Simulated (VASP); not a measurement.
These are LDA (Ceperley-Alder, Perdew-Zunger) + U (Dudarev), VASP's LDA PAW potentials (set 64) (plane waves; VASP 6.6.1) values and carry that method's errors.

VASP ran on this input.

INCAR:
```
SYSTEM=MnF2
PREC=Accurate; ENCUT=560; LREAL=.False.
LASPH=.True.
EDIFF=1E-09; NELM=100; ALGO=Normal
LMAXMIX=4
ISMEAR=0; SIGMA=0.05
ISPIN=2
LDAUL=2 -1
LDAUU=3.9 0
LDAUJ=0 0
LDAU=.True.; LDAUTYPE=2
ISIF=2
LWAVE=.False.; LCHARG=.False.; LORBIT=11
```

### POSCAR
```
MnF2
1
    4.8730600000     0.0000000000     0.0000000000
    0.0000000000     4.8730600000     0.0000000000
    0.0000000000     0.0000000000     3.3104300000
Mn F
2 4
Direct
  0.4974010000   0.4980390000   0.5049580000
  0.0001680000  -0.0053440000  -0.0094620000
  0.6985590000   0.6974220000  -0.0004720000
  0.3011810000   0.3089150000  -0.0008290000
  0.8080540000   0.1919810000   0.4967360000
  0.1946360000   0.8089870000   0.5090680000
```

File KPOINTS:
```
Automatic mesh
0
Gamma
5 5 7
0 0 0
```

POTCAR, in this order: Mn_pv F (LDA.64 set). Program: vasp_std. The INCAR's line for the spin-polarised start is left out here.

The resulting files:

OSZICAR:
```
       N       E                     dE             d eps       ncg     rms          rms(c)
DAV:   1     0.724443647960E+03    0.72444E+03   -0.31344E+04 12696   0.178E+03
DAV:   2     0.298360921192E+02   -0.69461E+03   -0.65176E+03 13708   0.512E+02
DAV:   3    -0.385756015182E+02   -0.68412E+02   -0.67647E+02 13772   0.173E+02
DAV:   4    -0.399521940226E+02   -0.13766E+01   -0.13729E+01 13884   0.265E+01
DAV:   5    -0.399695882869E+02   -0.17394E-01   -0.17392E-01 13480   0.318E+00    0.221E+01
DAV:   6    -0.390704579844E+02    0.89913E+00   -0.22257E+01 14308   0.358E+01    0.174E+01
DAV:   7    -0.399301116357E+02   -0.85965E+00   -0.18184E+00 13232   0.132E+01    0.111E+01
DAV:   8    -0.396465091636E+02    0.28360E+00   -0.33134E-01 13852   0.554E+00    0.712E+00
DAV:   9    -0.400826770269E+02   -0.43617E+00   -0.79551E-02 14056   0.341E+00    0.104E+00
DAV:  10    -0.400796220768E+02    0.30550E-02   -0.17122E-02 13924   0.997E-01    0.347E-01
DAV:  11    -0.400795439087E+02    0.78168E-04   -0.39650E-03 14220   0.401E-01    0.102E-01
DAV:  12    -0.400795941653E+02   -0.50257E-04   -0.14690E-04 13720   0.983E-02    0.636E-02
DAV:  13    -0.400795984762E+02   -0.43110E-05   -0.20001E-05 13572   0.321E-02    0.319E-02
DAV:  14    -0.400795988582E+02   -0.38197E-06   -0.12542E-05 13656   0.206E-02    0.833E-03
DAV:  15    -0.400795990323E+02   -0.17416E-06   -0.70145E-07 15388   0.825E-03    0.247E-03
DAV:  16    -0.400795990169E+02    0.15488E-07   -0.16827E-07 13860   0.348E-03    0.145E-03
DAV:  17    -0.400795990202E+02   -0.33669E-08   -0.64760E-08 13976   0.147E-03    0.662E-04
DAV:  18    -0.400795990221E+02   -0.19081E-08   -0.59491E-09 13236   0.620E-04    0.262E-04
DAV:  19    -0.400795990229E+02   -0.77125E-09   -0.13289E-09  9664   0.290E-04
   1 F= -.40079599E+02 E0= -.40079599E+02  d E =-.488550E-11  mag=    10.0000
```

File OUTCAR:
```
------------------------ aborting loop because EDIFF is reached ----------------------------------------
  FORCE on cell =-STRESS in cart. coord.  units (eV):
  Direction    XX          YY          ZZ          XY          YZ          ZX
  --------------------------------------------------------------------------------------
  Total       -1.9093722     -1.9126551     -2.3273576      0.0901114      0.0864356     -0.1434058
  in kB      -38.9146618    -38.9815689    -47.4335665      1.8365481      1.7616321     -2.9227349
  external PRESSURE =     -41.7765991 kB  Pullay stress =       0.0000000 kB
  volume of cell :       78.61
      direct lattice vectors                 reciprocal lattice vectors
     4.873060000  0.000000000  0.000000000     0.205209868  0.000000000  0.000000000
     0.000000000  4.873060000  0.000000000     0.000000000  0.205209868  0.000000000
     0.000000000  0.000000000  3.310430000     0.000000000  0.000000000  0.302075561
 POSITION                                       TOTAL-FORCE (eV/Angst)
 -----------------------------------------------------------------------------------
      2.42386      2.42697      1.67163         0.147186      0.020346     -0.127134
      0.00082      4.84702      3.27911         0.012088      0.276696      0.327272
      3.40412      3.39858      3.30887        -0.280967     -0.276532      0.058708
      1.46767      1.50536      3.30769         0.075217      0.024211      0.077064
      3.93770      0.93553      1.64441        -0.134054      0.118543     -0.068099
      0.94847      3.94224      1.68523         0.180530     -0.163263     -0.267811
 -----------------------------------------------------------------------------------
    total drift:                               -0.001444     -0.002917     -0.000386
  FREE ENERGIE OF THE ION-ELECTRON SYSTEM (eV)
  ---------------------------------------------------
  free  energy   TOTEN  =       -40.0795990229 eV

  energy  without entropy=      -40.0795990229  energy(sigma->0) =      -40.07959902

 total charge

# of ion       s       p       d       tot
------------------------------------------
    1        0.170   6.148   4.945  11.264
    2        0.176   6.159   4.960  11.294
    3        1.721   4.349   0.000   6.071
    4        1.721   4.349   0.000   6.070
    5        1.721   4.348   0.000   6.069
    6        1.722   4.353   0.000   6.075
--------------------------------------------------
tot          7.231  29.706   9.905  46.843

 magnetization (x)

# of ion       s       p       d       tot
------------------------------------------
    1        0.020   0.017   4.622   4.659
    2        0.020   0.018   4.615   4.653
    3        0.006   0.056   0.000   0.063
    4        0.006   0.056   0.000   0.063
    5        0.006   0.056   0.000   0.062
    6        0.007   0.058   0.000   0.064
--------------------------------------------------
tot          0.066   0.262   9.237   9.564
```
(Selected blocks of OUTCAR.)

The run started with the two Mn moments parallel and stayed ferromagnetic; the ground state of real rutile-type MnF2 is antiferromagnetic. Other spin orders were not tried in this run.

The structure comes from a computed database's MnF2 entry; how it stands against other phases isn't given here. The cell was not relaxed at this level, atoms are displaced from their ideal sites. The run is one of a series of settings (EDIFF = 1E-09, ENCUT = 560, KPOINTS 5×5×7 Γ-centred mesh against the base run), some of them coarse on purpose.
